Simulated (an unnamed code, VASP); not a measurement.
# IrSe2 (1T-IrSe2 bilayer, AA) in two plane-wave programs

One calculation is typed for both programs; each brings its own data sets. How far apart do they land? Of the first pair: The structure shown is the start of the unnamed-code relaxation below; VASP solves that cell, so the two are compared at the walk's first step.

Program: the unnamed code. Level of theory: plane waves, with VASP 6.6.1 beside it; PBE with D3(BJ). Results are calculated unless marked as measured.

### Step 1. Set-up

The cell holds 6 atoms: 4 Se and 2 Ir. Its edges and angles: a = 3.560 Å, b = 3.560 Å, c = 48.414 Å, α = 90.0°, β = 90.0°, γ = 120.0°. Vacuum lies along c.

### Step 2. The unnamed code: relaxation, PBE with D3(BJ)

The unnamed code runs on its default PAW (the set named soft_2) files.

The two programs are compared at the cell with which this relaxation starts, whose forces are those of its first step.

The input, input.yaml:

```yaml
crystal:
  lattice:
    - [3.560207, 0.0, 0.0]
    - [-1.7801035, 3.0832297047, 0.0]
    - [0.0, 0.0, 48.4144048641]
  atoms:
    - { symbol: Se, position: [0.6666666667, 0.3333333333, 0.4100019417] }
    - { symbol: Ir, position: [0.0, 0.0, 0.4389933384], spin: 1.0 }
    - { symbol: Se, position: [0.3333333333, 0.6666666667, 0.467984735] }
    - { symbol: Se, position: [0.6666666667, 0.3333333333, 0.532015265] }
    - { symbol: Ir, position: [0.0, 0.0, 0.5610066616], spin: -1.0 }
    - { symbol: Se, position: [0.3333333333, 0.6666666667, 0.5899980583] }
  periodic: [true, true, false]
magnetization:
  spin_polarized: true
kpoints:
  mp_grid: { grid: [12, 12, 1] }
hamiltonian:
  xc: pbe
  dispersion: d3bj
scf:
  occupations: { method: fermi_dirac, width: 0.05 }
  convergence: { dr2_threshold: 1.0e-09 }
relax:
  f_tol: 0.004
  max_steps: 90
  cell: {}
output:
  write_potential: true
  write_density: true
  volumetric_format: npy
```

Started as:

```
> dft run input.yaml --threads 4 --pin off --max-ram 12288MiB --backend cpu --events-out ev --progress --plain --runs-dir out
```

Numbers of over 12 decimals in the logs are rounded to 6 here.

Output:

```text
Warning: relax.cell: scf.convergence.dr2_threshold = 1e-9 eV is looser than the 1.71316506264e-10 eV advised for a relaxation that steers and ends on the stress (1e-10 eV for each atom of the cell: 6, times the square of relax.cell.stress_2d_tol = 0.05 N/m over 18.7 Å (the atoms' height at the walk's start and 5 Å past either face), 2.672e-2 GPa, over a crystal's default 0.05). What an SCF threshold leaves in a stress goes as its square root, and in the free energy as the threshold itself, and one threshold admits the most on a small cell: [figures from the program's tests cut] Set scf.convergence.dr2_threshold to 1.71316506264e-10 eV or tighter. [rest of the remark cut]
Engine: dft, aarch64-unknown-linux-gnu
Pseudopotentials: kind: paw
Pseudopotential: Se, paw, valence charge 16, recommended cutoff 420 eV (normal), Se.paw
Pseudopotential: Ir, paw, valence charge 17, recommended cutoff 420 eV (normal), Ir.paw
Functional definition: PBE
  parameter kappa = 0.804
  parameter beta = 0.066725
  exchange = pbe_x(kappa = kappa, mu = beta*pi^2/3)
  correlation = pbe_c(beta = beta)
Crystal: 6 atoms, lattice volume = 531.442 Å³
Basis set: ecut = 420 eV, 10235 PW (Γ), exchange–correlation on 48×48×648 points (8 copies of the dense FFT grid, shifted against one another)
Bands: 60, of which v1, the nominal top of the filled ones, is band 49 counted from 1 (48 counted from 0)
Symmetry: 6 space group operations
Space group: P3m1 (ITA 156), of the structure as read, at distance tolerance 8.1e-5 Å
Magnetic group: BNS 164.87 (UNI 1317), of the structure as read, at distance tolerance 8.1e-5 Å
k-points: 19 of 144 (time reversal used)
Non-local potential: Se, projectors of the file, l = 0: 2, l = 1: 2, l = 2: 3, l = 3: 1
Non-local potential: Ir, projectors of the file, l = 0: 3, l = 1: 2, l = 2: 2, l = 3: 1
PAW form: soft (Blöchl's): semilocal exchange-correlation on the pseudo side does not see the compensation charge
PAW one-centre angular grid: Se, 590 points (default); XC on 64 Gauss nodes
PAW one-centre angular grid: Ir, 590 points (default); XC on 64 Gauss nodes
Initial density: superposition of atomic densities (neutral atoms: chi_scale 0, normalization atom)
Starting moments: Σ|m| = 2 μB on 2 of 6 sites
Starting magnetic order: antiferromagnet; an inversion exchanges its spin sublattices: spin-degenerate at every k-point
Initial wavefunctions: pseudopotential atomic-orbital guess
Functional: x = pbe(κ = 0.804, μ = 0.219515), c = pbe(β = 0.066725)
iter 1 solved again at ethr=1.06e-3 eV; its pass at ethr=3.10e-3 eV (dr2=1.04e0 eV) is discarded
SCF iter   1: F=—  HF=-45749.119838 eV  |F-HF|=—  |Δ(HF+E_count)|=         —  Δρ=1.06e-2 (↑1.06e-2 ↓1.06e-2)  dr2=1.02e0  dr2_m=6.98e-2  M=0.000 μB ∫|m|=1.686 μB  β_m=0.30  ethr=1.06e-3  ⟨swp⟩=4.4  Hψ=16045  notcnv=0
Mixer restart at iter 1: flushing history
preconditioner: auto → LDOS  [metal: Δε(μ)=0.034 eV  Ē_g=9.591 eV  σ=0.050 eV  W_gap=0.17  n_scr=60 (ndim 8)  ℏωp=10.4 eV  f_vac=0.745  D(μ)=4.81/eV (n_scr^D=18)]
spin=Collinear: LDOS preconditioning applied to the charge; magnetization (m = ρ↑ − ρ↓) channel mixes plain (no charge-response kernel on spin).
SCF iter   2: F=—  HF=-45749.506246 eV  |F-HF|=—  |Δ(HF+E_count)|=   3.86e-1  Δρ=7.64e-3 (↑7.64e-3 ↓7.63e-3)  dr2=3.99e-1  dr2_m=5.04e-2  M=0.000 μB ∫|m|=1.629 μB  β_m=0.57  ethr=1.04e-3  ⟨swp⟩=3.8  Hψ=4104  notcnv=0  defer=34
SCF iter   3: F=—  HF=-45750.063052 eV  |F-HF|=—  |Δ(HF+E_count)|=   5.57e-1  Δρ=2.27e-3 (↑2.27e-3 ↓2.27e-3)  dr2=1.30e-2  dr2_m=2.02e-2  M=0.000 μB ∫|m|=1.384 μB  β_m=0.68  ethr=4.07e-4  ⟨swp⟩=3.9  Hψ=4279  notcnv=0  defer=168
SCF iter   4: F=—  HF=-45750.181494 eV  |F-HF|=—  |Δ(HF+E_count)|=         —  Δρ=3.64e-3 (↑3.63e-3 ↓3.64e-3)  dr2=1.88e-3  dr2_m=6.39e-2  M=-0.000 μB ∫|m|=0.645 μB  β_m=0.68  ethr=1.33e-5  ⟨swp⟩=3.3  Hψ=5167  notcnv=0  defer=228
SCF iter   5: F=—  HF=-45750.179116 eV  |F-HF|=—  |Δ(HF+E_count)|=   2.38e-3  Δρ=1.86e-3 (↑1.86e-3 ↓1.86e-3)  dr2=1.40e-3  dr2_m=1.65e-2  M=-0.000 μB ∫|m|=0.424 μB  β_m=0.84  ethr=1.92e-6  ⟨swp⟩=3.8  Hψ=5222  notcnv=0  defer=228
SCF iter   6: F=—  HF=-45750.179781 eV  |F-HF|=—  |Δ(HF+E_count)|=   6.64e-4  Δρ=5.95e-4 (↑5.95e-4 ↓5.95e-4)  dr2=1.66e-3  dr2_m=1.44e-3  M=0.000 μB ∫|m|=0.151 μB  β_m=0.82  ethr=1.42e-6  ⟨swp⟩=3.1  Hψ=5256  notcnv=0  defer=228
[...]
basis re-selected at this cell: Δ(F+E_penalty+E_count) = -1.061e-3 eV, ΔP = -0.007 N/m vs the last step (what re-selecting the basis moved, of the pressure what is left beyond the Pulay correction that the steps carried, after the strain that the cell walked since its last selection, with what the two solves' SCF thresholds leave and, on support functions, any second-order correction that the steps lacked; it is no measure of the basis error at this ecutwfc). The dense FFT grid was sized anew with the basis: this SCF ran on 25×25×324 points, the steps before it on 24×24×324, so part of this shift can come from that change (see relax.cell in the input reference). [rest of the remark cut]
WARN: The output density's exchange-correlation potential varies sharply where the density is thin. Do not read a vacuum level from v_tot or v_xc, or from such a field of the output density. On a cell that repeats whose density bears no net charge and no dipole along the vacuum's axis use v_es (v_loc + v_h of the components); under efield.dipole_correction with no amplitude use v_es + v_field, which holds any externa [...]
SCF converged after 11 iterations
an eigenvalue changed by more than its tolerance at an iteration that met the thresholds in force, so the SCF went on 2 times, its first undamped step at iteration 8: the last check found none over its tolerance
Magnetization: -0.0000 μB (49.0000 up, 49.0000 down)
Absolute magnetization: 0.0000 μB (∫|ρ↑−ρ↓|, with the PAW one-centre terms)
Spin contamination: 0.0000 ħ² per cell (⟨S²⟩ above its minimum at these occupations)
Per-site moments (μB) at R_I (Å): [(-3.5483557602821443e-9, 1.026695), (-6.828435732660791e-9, 1.026695), (-3.0083934733040077e-9, 1.030952), (1.9602183603380021e-10, 1.030952), (4.4580964221860933e-10, 1.026695), (7.505503157002061e-11, 1.026695)]
Free energy (F): -45750.507452 eV
Harris-Foulkes:  -45750.507452 eV  (|F-HF|=6.98e-10)
Internal energy: -45750.449742 eV  (E = F + TS)
E sigma→0 (E₀):  -45750.478597 eV
Entropy (-TS):   -0.057709 eV (-9.618 meV/atom)
Fermi energy:    -5.247508 eV
--- Per-component energies (eV) ---
  E_band       = -3585.016932
  E_kinetic    = 1721.348515
  E_local      = -679628.958405  (includes V_loc(G=0)·N_el)
  E_nonlocal   = -2230.629467
  E_hartree    = 338570.505173
  E_xc         = -951.783414
  E_vxc        = -991.697240  (∫ρ·V_xc dr)
  E_paw        = -26096.744866  (= ΣΔE_a)
  E_vpaw       = 403.910292  (= ΣTr[D̂ρ^β])
  E_aug_tail   = -0.002182  (compensation charges beyond the density's cutoff)
  E_ewald      = 322868.094335
  E_disp       = -2.279432  (pairwise vdW)
  E_smearing   = -0.057709  (= −TS)
  E_closure    = -0.000000  (closes the sum)
  Σ components = -45750.507452   (vs F -45750.507452, Δ=0.00e0)
--- Forces (eV/Å), atoms counted from 1 ---
  atom   1  Se     0.00000000     0.00000000     0.00090414
  atom   2  Ir     0.00000000    -0.00000000    -0.00057918
  atom   3  Se    -0.00000000    -0.00000000    -0.00024719
  atom   4  Se     0.00000000     0.00000000     0.00024614
  atom   5  Ir     0.00000000     0.00000000     0.00058057
  atom   6  Se     0.00000000     0.00000000    -0.00090454
  max |Σ_I F_I| component: 4.36e-8 eV/Å
--- 2D stress c σ (N/m, compression-positive) ---
       -0.011226       0.000000       0.000000
        0.000000      -0.011226       0.000000
        0.000000       0.000000      -0.000000
  P = ½ c Tr σ = -0.0112 N/m
--- Band table (eV; the first three rows and the last of 38) ---
  k-point 0 ↑: bands = [... 45 lower, -5.7982, -5.7982, -5.4362, -5.4362, -4.8486, -2.1839, -2.1839, -1.5732, ... 7 higher]
  k-point 1 ↑: bands = [... 45 lower, -5.6742, -5.6591, -5.3411, -5.2575, -4.4769, -2.6482, -2.3332, -2.1199, ... 7 higher]
  k-point 2 ↑: bands = [... 45 lower, -5.6524, -5.5270, -5.2037, -5.1581, -4.4934, -3.0447, -2.8016, -2.5919, ... 7 higher]
  k-point 18 ↓: bands = [... 45 lower, -6.9048, -5.8031, -5.8031, -5.4317, -5.4317, -3.2994, -3.2994, -2.2709, ... 7 higher]
  the weakly bound empty levels are not read free of the cell's end (no_gap_told)
--- Relaxed structure (8 steps of the walk, 8 accepted, 1 SCFs on fresh bases) ---
  F+E_penalty+E_count = -45750.50745163 eV   max|allowed force component| = 9.045e-4 eV/Å   (the final SCF, on the basis selected at the relaxed cell)
  cell:  # Å, volume = 563.9547 Å³
    - [3.667495, 0, 0]
    - [-1.833747, 3.176144, 0]
    - [0, 0, 48.4144048641]
  atoms:
    - { symbol: Se, position: [0.666667, 0.333333, 0.421450] }
    - { symbol: Ir, position: [2.7538301290873376e-18, 5.5076602581746876e-18, 0.448471] }
    - { symbol: Se, position: [0.333333, 0.666667, 0.475896] }
    - { symbol: Se, position: [0.666667, 0.333333, 0.524104] }
    - { symbol: Ir, position: [-2.75383013179915e-18, -5.5076602635983004e-18, 0.551529] }
    - { symbol: Se, position: [0.333333, 0.666667, 0.578550] }
```

Run time: 4.9 min. Hardware: 4 threads of Arm Neoverse V2, shared host; peak memory 1.6 GiB.

(Part 1 of 2 ends here.)

[Lines on the potential files, build, host, timing and source positions are cut from VASP's logs without a mark.]

[Logs are printed without paths, hosts, clocks, repeated set-up lines and the standing remarks that a program may print on its own settings, such as how far it seeks lower states.]

[Hosts, paths, dates, database ids (printed as entryN), source tags and the programs' standing remarks are cut or masked in the printed files.]

[VASP runs that did not converge can be left out without a line of their own.]
